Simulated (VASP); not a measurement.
OSZICAR of a VASP run on NiSi$_{2}$ (fluorite):

### OSZICAR
```
       N       E                     dE             d eps       ncg     rms          rms(c)
DAV:   1     0.586060483187E+02    0.58606E+02   -0.67452E+03   918   0.113E+03
DAV:   2    -0.162218337899E+02   -0.74828E+02   -0.70762E+02   960   0.225E+02
DAV:   3    -0.193307634165E+02   -0.31089E+01   -0.30424E+01  1160   0.515E+01
DAV:   4    -0.193946320037E+02   -0.63869E-01   -0.63569E-01  1098   0.718E+00
DAV:   5    -0.193962447948E+02   -0.16128E-02   -0.16123E-02   964   0.120E+00    0.164E+01
DAV:   6    -0.240796155551E+02   -0.46834E+01   -0.53779E+01   990   0.183E+02    0.251E+01
DAV:   7    -0.174754936969E+02    0.66041E+01   -0.16016E+01  1103   0.114E+02    0.400E+00
DAV:   8    -0.174077999133E+02    0.67694E-01   -0.22586E+00  1323   0.257E+01    0.259E+00
DAV:   9    -0.173644092143E+02    0.43391E-01   -0.26004E-01  1117   0.103E+01    0.547E-01
DAV:  10    -0.173636599236E+02    0.74929E-03   -0.58921E-03   535   0.145E+00
   1 F= -.17363660E+02 E0= -.17363950E+02  d E =0.871468E-03
```

Task: Which electronic solver shows in the log?

Result: It is blocked Davidson (ALGO = Normal, or the opening steps of other solvers). The INCAR had ALGO = Normal.

Task: How was spin treated?

Result: Without spin polarisation: there is no mag entry.

Task: Can the final energy be trusted as converged?

Result: Only loosely. The run finished and met its threshold, but EDIFF = 1E-2 eV is coarse, and the last step still changed the energy by 0.74929E-03 eV. Small energy differences need a tighter EDIFF. It stopped with EDIFF = 1E-2, NELM = 100 (PBE GGA, plane waves, VASP's PBE PAW potentials (set 64)).

The compound is NiSi2 in the fluorite structure. The cell was not relaxed at this level. The run is one of a series of settings (EDIFF = 1E-2 against the base run), some of them coarse on purpose. The run is not spin-polarised, so no magnetic state was tried.
